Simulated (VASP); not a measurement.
These are PBEsol GGA, VASP's PBE PAW potentials (set 64) (plane waves; VASP) values and carry that method's errors.

VASP input:

INCAR:
```
SYSTEM = HgSe
PREC = Accurate
ENCUT = 400
EDIFF = 1E-7
NELM = 100
ALGO = Normal
LREAL = .FALSE.
LASPH = .TRUE.
ISMEAR = 0
SIGMA = 0.05
GGA = PS
LMAXMIX = 6
LWAVE = .FALSE.
LCHARG = .FALSE.
LORBIT = 11
ICHARG = 11
```

POSCAR:
```
HgSe
1
    0.0000000000     3.0716953938     3.0716953938
    3.0716953938     0.0000000000     3.0716953938
    3.0716953938     3.0716953938     0.0000000000
Hg Se
1 1
Direct
  0.0000000000   0.0000000000   0.0000000000
  0.2500000000   0.2500000000   0.2500000000
```

KPOINTS:
```
k-points along high-symmetry lines
15
Line-mode
Reciprocal
  0.000000   0.000000   0.000000 ! GAMMA
 -0.500000  -0.500000   0.000000 ! X

 -0.500000  -0.500000   0.000000 ! X
 -0.375000  -0.375000   0.250000 ! U

 -0.375000  -0.000000   0.375000 ! K
  0.000000   0.000000   0.000000 ! GAMMA

  0.000000   0.000000   0.000000 ! GAMMA
  0.000000   0.000000   0.500000 ! L

  0.000000   0.000000   0.500000 ! L
 -0.500000  -0.250000   0.250000 ! W

 -0.500000  -0.250000   0.250000 ! W
 -0.500000  -0.500000   0.000000 ! X
```

POTCAR, in this order: Hg Se (PBE.64 set). Program: vasp_std. Read from the step before: CHGCAR.

The resulting files:

File OSZICAR:
```
       N       E                     dE             d eps       ncg     rms          rms(c)
DAV:   1     0.955099536743E+02    0.95510E+02   -0.75915E+03  2388   0.991E+02
DAV:   2    -0.340300580454E+00   -0.95850E+02   -0.91625E+02  2775   0.258E+02
DAV:   3    -0.396942664599E+01   -0.36291E+01   -0.36056E+01  2670   0.508E+01
DAV:   4    -0.399170947135E+01   -0.22283E-01   -0.22247E-01  2650   0.366E+00
DAV:   5    -0.399183120344E+01   -0.12173E-03   -0.12173E-03  2680   0.258E-01
DAV:   6    -0.399183253437E+01   -0.13309E-05   -0.13308E-05  2695   0.240E-02
DAV:   7    -0.399183255536E+01   -0.20992E-07   -0.20881E-07  2585   0.251E-03
   1 F= -.39918326E+01 E0= -.39901631E+01  d E =-.333884E-02
```

### OUTCAR
```
 val. band max:        1.3257855347   @ k =   0.0000   0.0000   0.0000

 cond. band min:       1.4047015093   @ k =   0.0000   0.0000   0.0357



 k-point     1 :       0.0000    0.0000    0.0000
  band No.  band energies     occupation
      1     -11.9574      2.00000
      2      -5.6698      2.00000
      3      -5.6698      2.00000
      4      -5.6698      2.00000
      5      -4.9682      2.00000
      6      -4.9682      2.00000
      7       0.2564      2.00000
      8       1.3258      1.47620
      9       1.3258      1.47620
     10       1.3258      1.47620
     11       6.7810      0.00000
     12       6.7810      0.00000
     13       6.7810      0.00000

 k-point     2 :      -0.0357   -0.0357    0.0000
  band No.  band energies     occupation
      1     -11.9503      2.00000
      2      -5.6700      2.00000
      3      -5.6651      2.00000
      4      -5.6651      2.00000
      5      -4.9703      2.00000
      6      -4.9669      2.00000
      7       0.1284      2.00000
      8       1.2901      1.90051
      9       1.2901      1.90051
     10       1.4614      0.00138
     11       6.6751      0.00000
     12       6.8249      0.00000
     13       6.8249      0.00000

 k-point     3 :      -0.0714   -0.0714    0.0000
  band No.  band energies     occupation
      1     -11.9292      2.00000
      2      -5.6704      2.00000
      3      -5.6510      2.00000
      4      -5.6510      2.00000
      5      -4.9761      2.00000
      6      -4.9631      2.00000
      7      -0.1517      2.00000
      8       1.1872      1.99999
      9       1.1872      1.99999
     10       1.7631      0.00000
     11       6.4116      0.00000
     12       6.9530      0.00000
     13       6.9530      0.00000

 k-point     4 :      -0.1071   -0.1071    0.0000
  band No.  band energies     occupation
      1     -11.8951      2.00000
      2      -5.6698      2.00000
      3      -5.6279      2.00000
      4      -5.6279      2.00000
...
```

The density is held fixed in this step, so its total energy and stress have no physical meaning. Unless said otherwise, spin-orbit coupling is left out, though it shifts the bands of the heavy elements here.

The compound is HgSe in the zinc blende structure. It was relaxed first.
